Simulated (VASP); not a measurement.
OSZICAR of a VASP run on SnS$_{2}$ (atoms displaced from the space group 164 structure):

### OSZICAR
```
       N       E                     dE             d eps       ncg     rms          rms(c)
DAV:   1     0.180826040390E+03    0.18083E+03   -0.11141E+04  2609   0.153E+03
DAV:   2     0.508583027493E+01   -0.17574E+03   -0.17245E+03  2881   0.358E+02
DAV:   3    -0.131174190471E+02   -0.18203E+02   -0.17639E+02  3319   0.114E+02
DAV:   4    -0.136434160454E+02   -0.52600E+00   -0.52540E+00  3289   0.209E+01
DAV:   5    -0.136587465197E+02   -0.15330E-01   -0.15329E-01  4079   0.338E+00    0.849E+00
DAV:   6    -0.131772737305E+02    0.48147E+00   -0.12271E+00  3873   0.124E+01    0.619E+00
DAV:   7    -0.131541989552E+02    0.23075E-01   -0.28986E-01  3426   0.372E+00    0.203E+00
DAV:   8    -0.131539688678E+02    0.23009E-03   -0.26544E-02  3377   0.172E+00    0.648E-01
DAV:   9    -0.131544156969E+02   -0.44683E-03   -0.25112E-03  3311   0.410E-01    0.145E-01
DAV:  10    -0.131544119679E+02    0.37290E-05   -0.33364E-04  3835   0.151E-01    0.760E-02
DAV:  11    -0.131544683853E+02   -0.56417E-04   -0.86035E-05  3055   0.610E-02    0.215E-02
DAV:  12    -0.131544687255E+02   -0.34023E-06   -0.37119E-06  3450   0.153E-02
   1 F= -.13154469E+02 E0= -.13154469E+02  d E =-.462917E-18
```

Task: Which electronic solver shows in the log?

Result: It is blocked Davidson (ALGO = Normal, or the opening steps of other solvers). The INCAR had ALGO = Normal.

Task: Can the final energy be trusted as converged?

Result: The run converged. It stopped with EDIFF = 1E-6, NELM = 100 (PBE GGA, plane waves, VASP's PBE PAW potentials (set 64)).

The compound is SnS2 in the 1T layered structure. The cell was not relaxed at this level, atoms are displaced from their ideal sites.
